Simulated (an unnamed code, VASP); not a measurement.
## Cross-check of Ta2CS2 (Ta2CS2 MXene monolayer) between VASP and the unnamed code

One calculation is typed for both programs; each brings its own data sets. How far apart do they land? Of the first pair: The structure shown is the start of the unnamed-code relaxation below; VASP solves that cell, so the two are compared at the walk's first step.

Program: the unnamed code. Level of theory: plane waves, with VASP 6.6.1 beside it; PBE with D3(BJ). Results are calculated unless marked as measured.

### Step 1. Set-up

The cell holds 5 atoms: 2 S, 2 Ta and 1 C. Cell: a = 3.226 Å, b = 3.226 Å, c = 43.216 Å, α = 90.0°, β = 90.0°, γ = 120.0°. Vacuum lies along c.

### Step 2. The unnamed code: relaxation, PBE with D3(BJ)

The unnamed code runs on its default PAW (the set named soft_2) files.

The two programs are compared at the cell with which this relaxation starts, whose forces are those of its first step.

File input.yaml:

```yaml
crystal:
  lattice:
    - [3.22608, 0.0, 0.0]
    - [-1.61304, 2.7938672346, 0.0]
    - [0.0, 0.0, 43.2163980777]
  atoms:
    - { symbol: S, position: [0.3333333333, 0.6666666667, 0.4292352168] }
    - { symbol: Ta, position: [0.6666666667, 0.3333333333, 0.470545319] }
    - { symbol: C, position: [0.0, 0.0, 0.5] }
    - { symbol: Ta, position: [0.3333333333, 0.6666666667, 0.529454681] }
    - { symbol: S, position: [0.6666666667, 0.3333333333, 0.5707647832] }
  periodic: [true, true, false]
kpoints:
  mp_grid: { grid: [12, 12, 1] }
hamiltonian:
  xc: pbe
  dispersion: d3bj
scf:
  occupations: { method: fermi_dirac, width: 0.05 }
  convergence: { dr2_threshold: 1.0e-09 }
relax:
  f_tol: 0.004
  max_steps: 90
  cell: {}
output:
  write_potential: true
  write_density: true
  volumetric_format: npy
```

On the command line:

```console
$ dft run input.yaml --threads 4 --pin off --max-ram 12288MiB --backend cpu --events-out ev --progress --plain --runs-dir out
```

Numbers of over 12 decimals in the logs are rounded to 6 here.

The program printed:

```text
Warning: relax.cell: scf.convergence.dr2_threshold = 1e-9 eV is looser than the 1.92501461973e-10 eV advised for a relaxation that steers and ends on the stress (1e-10 eV for each atom of the cell: 5, times the square of relax.cell.stress_2d_tol = 0.05 N/m over 16.1 Å (the atoms' height at the walk's start and 5 Å past either face), 3.102e-2 GPa, over a crystal's default 0.05). What an SCF threshold leaves in a stress goes as its square root, and in the free energy as the threshold itself, and one threshold admits the most on a small cell: [figures from the program's tests cut] Set scf.convergence.dr2_threshold to 1.92501461973e-10 eV or tighter. [rest of the remark cut]
Engine: dft, aarch64-unknown-linux-gnu
Pseudopotentials: kind: paw
Pseudopotential: S, paw, valence charge 6, recommended cutoff 420 eV (normal), S.paw
Pseudopotential: Ta, paw, valence charge 13, recommended cutoff 420 eV (normal), Ta.paw
Pseudopotential: C, paw, valence charge 4, recommended cutoff 420 eV (normal), C.paw
Functional definition: PBE
  parameter kappa = 0.804
  parameter beta = 0.066725
  exchange = pbe_x(kappa = kappa, mu = beta*pi^2/3)
  correlation = pbe_c(beta = beta)
Crystal: 5 atoms, lattice volume = 389.520 Å³
Basis set: ecut = 420 eV, 7741 PW (Γ), exchange–correlation on 48×48×600 points (8 copies of the dense FFT grid, shifted against one another)
Bands: 26, of which v1, the nominal top of the filled ones, is band 21 counted from 1 (20 counted from 0)
Symmetry: 12 space group operations
Space group: P-3m1 (ITA 164), of the structure as read, at distance tolerance 7.3e-5 Å
k-points: 19 of 144
Non-local potential: S, projectors of the file, l = 0: 2, l = 1: 2, l = 2: 2
Non-local potential: Ta, projectors of the file, l = 0: 3, l = 1: 2, l = 2: 2, l = 3: 1
Non-local potential: C, projectors of the file, l = 0: 2, l = 1: 2, l = 2: 1
PAW form: soft (Blöchl's): semilocal exchange-correlation on the pseudo side does not see the compensation charge
PAW one-centre angular grid: S, 110 points (default); XC on 64 Gauss nodes
PAW one-centre angular grid: Ta, 590 points (default); XC on 64 Gauss nodes
PAW one-centre angular grid: C, 110 points (default); XC on 64 Gauss nodes
Initial density: superposition of atomic densities (neutral atoms: chi_scale 0, normalization atom), corrected by the library's trained network
Initial wavefunctions: pseudopotential atomic-orbital guess
Functional: x = pbe(κ = 0.804, μ = 0.219515), c = pbe(β = 0.066725)
SCF iter   1: F=—  HF=-21925.524013 eV  |F-HF|=—  |Δ(HF+E_count)|=         —  Δρ=1.76e-3  dr2=6.50e-2  ethr=1.77e-3  ⟨swp⟩=14.1  Hψ=3863  notcnv=0
preconditioner: auto → LDOS  [metal: Δε(μ)=0.069 eV  Ē_g=7.717 eV  σ=0.050 eV  W_gap=0.33  n_scr=24 (ndim 8)  ℏωp=9.6 eV  f_vac=0.770  D(μ)=2.02/eV (n_scr^D=12)  β→1.0]
SCF iter   2: F=—  HF=-21925.524129 eV  |F-HF|=—  |Δ(HF+E_count)|=   1.16e-4  Δρ=6.50e-4  dr2=4.55e-3  ethr=1.55e-4  ⟨swp⟩=4.0  Hψ=1272  notcnv=0  defer=1
SCF iter   3: F=—  HF=-21925.523873 eV  |F-HF|=—  |Δ(HF+E_count)|=   2.56e-4  Δρ=1.90e-4  dr2=4.38e-4  ethr=1.08e-5  ⟨swp⟩=3.3  Hψ=991  notcnv=0  defer=1
SCF iter   4: F=—  HF=-21925.523869 eV  |F-HF|=—  |Δ(HF+E_count)|=   4.62e-6  Δρ=5.65e-5  dr2=1.80e-5  ethr=1.04e-6  ⟨swp⟩=3.5  Hψ=1105  notcnv=0  defer=1
SCF iter   5: F=—  HF=-21925.523880 eV  |F-HF|=—  |Δ(HF+E_count)|=   1.17e-5  Δρ=1.16e-5  dr2=3.07e-7  ethr=4.28e-8  ⟨swp⟩=3.4  Hψ=1161  notcnv=0  defer=1
SCF iter   6: F=—  HF=-21925.523703 eV  |F-HF|=—  |Δ(HF+E_count)|=   1.77e-4  Δρ=2.50e-6  dr2=1.65e-8  ethr=7.30e-10  ⟨swp⟩=3.8  Hψ=1282  notcnv=0  defer=1
SCF iter   7: F=-21925.523703 eV  HF=-21925.523703 eV  |F-HF|=1.23e-8  |Δ(HF+E_count)|=   9.35e-8  Δρ=6.69e-7  dr2=9.11e-10  ethr=2.38e-12  ⟨swp⟩=15.2  Hψ=5023  notcnv=0
SCF 1 converged in 7 iterations: F = -21925.523703 eV  dr2 = 9.11e-10
  greatest PAW one-centre occupation: 0.999 electrons in one spin orbital (limit 2), on the Ta atom at site 3 (counted from 0), in its partial waves of l = 0
relax step   1: F+E_penalty+E_count = -21925.52370336 eV  Δ(F+E_penalty+E_count) = +0.000e0 eV  max|allowed force component| = 1.952e0 eV/Å  Δτ_max = 0.0000 Å  P = -4.967 N/m  Ω = 389.520 Å³  fix = [c, alpha, beta]  reactions: c -0.000 N/m  (7 SCF iters, accepted)
[...]
relax step   7: F+E_penalty+E_count = -21926.00457039 eV  Δ(F+E_penalty+E_count) = -5.519e-7 eV  max|allowed force component| = 3.611e-4 eV/Å  Δτ_max = 0.0001 Å  P = +0.016 N/m  Ω = 397.225 Å³  fix = [c, alpha, beta]  reactions: c +0.000 N/m  (4 SCF iters, accepted)
[...]
relax step   8: F+E_penalty+E_count = -21926.00457039 eV  Δ(F+E_penalty+E_count) = +1.419e-10 eV  max|allowed force component| = 3.680e-4 eV/Å  Δτ_max = 0.0000 Å  P = +0.016 N/m  Ω = 397.225 Å³  fix = [c, alpha, beta]  reactions: c +0.000 N/m  stress off target by 1.62e-2 N/m on what of the cell is left free  SCF on the basis re-selected at this cell (its energy is not comparable with the rows above)  (3 SCF iters)
basis re-selected at this cell: Δ(F+E_penalty+E_count) = +1.419e-10 eV, ΔP = -0.000 N/m vs the last step (what re-selecting the basis moved, of the pressure what is left beyond the Pulay correction that the steps carried, after the strain that the cell walked since its last selection, with what the two solves' SCF thresholds leave and, on support functions, any second-order correction that the steps lacked; it is no  [...]
WARN: The output density's exchange-correlation potential varies sharply where the density is thin. Do not read a vacuum level from v_tot or v_xc, or from such a field of the output density. On a cell that repeats whose density bears no net charge and no dipole along the vacuum's axis use v_es (v_loc + v_h of the components); under efield.dipole_correction with no amplitude use v_es + v_field, which holds any externa [...]
SCF converged after 3 iterations
Free energy (F): -21926.004570 eV
Harris-Foulkes:  -21926.004570 eV  (|F-HF|=4.18e-10)
Internal energy: -21925.989137 eV  (E = F + TS)
E sigma→0 (E₀):  -21925.996854 eV
Entropy (-TS):   -0.015433 eV (-3.087 meV/atom)
Fermi energy:    -5.342178 eV
--- Per-component energies (eV) ---
  E_band       = -1072.329395
  E_kinetic    = 1037.115669
  E_local      = -152400.581470  (includes V_loc(G=0)·N_el)
  E_nonlocal   = 112.467944
  E_hartree    = 75533.771261
  E_xc         = -681.650020
  E_vxc        = -645.776062  (∫ρ·V_xc dr)
  E_paw        = -18093.225538  (= ΣΔE_a)
  E_vpaw       = -243.096221  (= ΣTr[D̂ρ^β])
  E_aug_tail   = 0.000322  (compensation charges beyond the density's cutoff)
  E_ewald      = 72567.842387
  E_disp       = -1.729693  (pairwise vdW)
  E_smearing   = -0.015433  (= −TS)
  E_closure    = -0.000000  (closes the sum)
  Σ components = -21926.004570   (vs F -21926.004570, Δ=0.00e0)
--- Forces (eV/Å), atoms counted from 1 ---
  atom   1  S     -0.00000000    -0.00000000     0.00036799
  atom   2  Ta     0.00000000    -0.00000000    -0.00006805
  atom   3  C     -0.00000000     0.00000000     0.00000000
  atom   4  Ta     0.00000000     0.00000000     0.00006805
  atom   5  S      0.00000000     0.00000000    -0.00036799
  max |Σ_I F_I| component: 2.78e-17 eV/Å
--- 2D stress c σ (N/m, compression-positive) ---
        0.016163       0.000000      -0.000000
       -0.000000       0.016163      -0.000000
       -0.000000      -0.000000       0.000000
  P = ½ c Tr σ = 0.0162 N/m
--- Band table (eV; the first three rows and the last of 19) ---
  k-point 0: bands = [... 17 lower, -7.5319, -6.0591, -6.0591, -5.5848, -5.5848, -5.4805, -3.5124, -3.5124, ... 1 higher]
  k-point 1: bands = [... 17 lower, -7.2477, -6.7710, -6.5449, -5.8708, -5.1766, -4.9664, -3.5409, -3.3380, ... 1 higher]
  k-point 2: bands = [... 17 lower, -7.5756, -7.2100, -6.9501, -6.4131, -4.8292, -4.5141, -3.4877, -2.8282, ... 1 higher]
  k-point 18: bands = [... 17 lower, -9.1502, -8.8509, -8.8509, -4.4542, -4.4542, -4.4154, -2.2859, -2.2859, ... 1 higher]
  the weakly bound empty levels are not read free of the cell's end (no_gap_told)
--- Relaxed structure (6 steps of the walk, 6 accepted, 2 SCFs on fresh bases) ---
  F+E_penalty+E_count = -21926.00457039 eV   max|allowed force component| = 3.680e-4 eV/Å   (the final SCF, on the basis selected at the relaxed cell)
  cell:  # Å, volume = 397.2246 Å³
    - [3.257831, 0.0, 0]
    - [-1.628915, 2.821364, 0]
    - [0, 0, 43.2163980777]
  atoms:
    - { symbol: S, position: [0.333333, 0.666667, 0.434925] }
    - { symbol: Ta, position: [0.666667, 0.333333, 0.472575] }
    - { symbol: C, position: [0, 0, 0.500000] }
    - { symbol: Ta, position: [0.333333, 0.666667, 0.527425] }
    - { symbol: S, position: [0.666667, 0.333333, 0.565075] }
```

Run time: 28 s. Hardware: 4 threads of Arm Neoverse V1, shared host; peak memory 0.81 GiB.

### Step 3. VASP: single point, PBE with D3(BJ), start cell, pair 1

The same cell, functional, mesh and smearing now go to VASP, with its own data sets.

Lines of VASP's logs that name or quote its potential files are left out.

File INCAR:

```
SYSTEM = Ta2CS2
PREC = Accurate
ENCUT = 520
EDIFF = 1E-06
NELM = 120
ISMEAR = -1
SIGMA = 0.05
LREAL = .FALSE.
ALGO = Normal
GGA = PE
IVDW = 12
NBANDS = 25
LASPH = .TRUE.
LORBIT = 11
LWAVE = .FALSE.
LCHARG = .FALSE.
ISIF = 2
LDIPOL = .TRUE.
IDIPOL = 3
DIPOL = 0.5 0.5 0.5
LVHAR = .TRUE.
GGA_COMPAT = .FALSE.
NELMDL = -8
KPAR = 2
```

File POSCAR:

```
Ta2CS2
1.0
    3.2260800000      0.0000000000      0.0000000000
   -1.6130400000      2.7938670000      0.0000000000
    0.0000000000      0.0000000000     43.2163980000
S Ta C
2 2 1
Direct
    0.3333333333      0.6666666667      0.4292352176
    0.6666666667      0.3333333333      0.5707647824
    0.6666666667      0.3333333333      0.4705453240
    0.3333333333      0.6666666667      0.5294546760
    0.0000000000      0.0000000000      0.5000000000
```

File KPOINTS:

```
Automatic mesh
0
Gamma
12 12 1
0 0 0
```

The projector-augmented-wave data sets are S, Ta_pv and C (PBE family, release 64).

On the command line:

```console
$ mpirun -np 2 vasp_std
```

The program printed:

```text
[banner, memory and clock lines left out]
running    2 mpi-ranks, on    1 nodes
 distrk:  each k-point on    1 cores,    2 groups
 distr:  one band on    1 cores,    1 groups

 POSCAR found type information on POSCAR S TaC
 POSCAR found :  3 types and       5 ions
 LDA part: xc-table for (Slater+PW92), standard interpolation
 POSCAR, INCAR and KPOINTS ok, starting setup
 FFT: planning ... GRIDC
 FFT: planning ... GRID_SOFT
 FFT: planning ... GRID
 WAVECAR not read
 entering main loop
       N       E                     dE             d eps       ncg     rms          rms(c)
DAV:   1     0.269834672842E+03    0.26983E+03   -0.17433E+04  1222   0.114E+03
DAV:   2    -0.196821313845E+02   -0.28952E+03   -0.28358E+03  1398   0.246E+02
DAV:   3    -0.496042505541E+02   -0.29922E+02   -0.29682E+02  1260   0.768E+01
DAV:   4    -0.504610204284E+02   -0.85677E+00   -0.85301E+00  1348   0.142E+01
DAV:   5    -0.504860324506E+02   -0.25012E-01   -0.24968E-01  1284   0.214E+00
DAV:   6    -0.504874342085E+02   -0.14018E-02   -0.14007E-02  1364   0.473E-01
DAV:   7    -0.504875092939E+02   -0.75085E-04   -0.75069E-04  1308   0.101E-01
DAV:   8    -0.504875129184E+02   -0.36245E-05   -0.36244E-05  1260   0.225E-02    0.280E+01
DAV:   9    -0.455885955048E+02    0.48989E+01   -0.28367E+01  1160   0.263E+01    0.135E+01
DAV:  10    -0.454286116895E+02    0.15998E+00   -0.33008E+00  1177   0.838E+00    0.495E+00
DAV:  11    -0.453454072528E+02    0.83204E-01   -0.10235E+00  1218   0.523E+00    0.134E+00
DAV:  12    -0.453259177272E+02    0.19490E-01   -0.17031E-01  1207   0.213E+00    0.400E-01
DAV:  13    -0.453247205662E+02    0.11972E-02   -0.21470E-02  1209   0.735E-01    0.262E-01
DAV:  14    -0.453240987501E+02    0.62182E-03   -0.30473E-03  1251   0.304E-01    0.161E-01
[...]
DAV:  20    -0.453240500726E+02   -0.97501E-04   -0.15600E-05  1085   0.126E-02    0.556E-03
DAV:  21    -0.453240866155E+02   -0.36543E-04   -0.23332E-06   955   0.582E-03    0.569E-03
DAV:  22    -0.453241365021E+02   -0.49887E-04   -0.16558E-06   855   0.463E-03    0.394E-03
DAV:  23    -0.453241485909E+02   -0.12089E-04   -0.24335E-07   733   0.223E-03    0.289E-03
DAV:  24    -0.453241610524E+02   -0.12462E-04   -0.45417E-07   788   0.227E-03    0.121E-03
DAV:  25    -0.453241643891E+02   -0.33366E-05   -0.13855E-07   615   0.149E-03    0.118E-03
DAV:  26    -0.453241673909E+02   -0.30018E-05   -0.10447E-07   651   0.116E-03    0.415E-04
DAV:  27    -0.453241682846E+02   -0.89369E-06   -0.19950E-08   512   0.487E-04
   1 F= -.47008475E+02 E0= -.47000404E+02  d E =-.161425E-01
```

(Continued in part 2 of 2.)

[Lines on the potential files, build, host, timing and source positions are cut from VASP's logs without a mark.]

[Logs are printed without paths, hosts, clocks, repeated set-up lines and the standing remarks that a program may print on its own settings, such as how far it seeks lower states.]

[Hosts, paths, dates, database ids (printed as entryN), source tags and the programs' standing remarks are cut or masked in the printed files.]

[VASP runs that did not converge can be left out without a line of their own.]
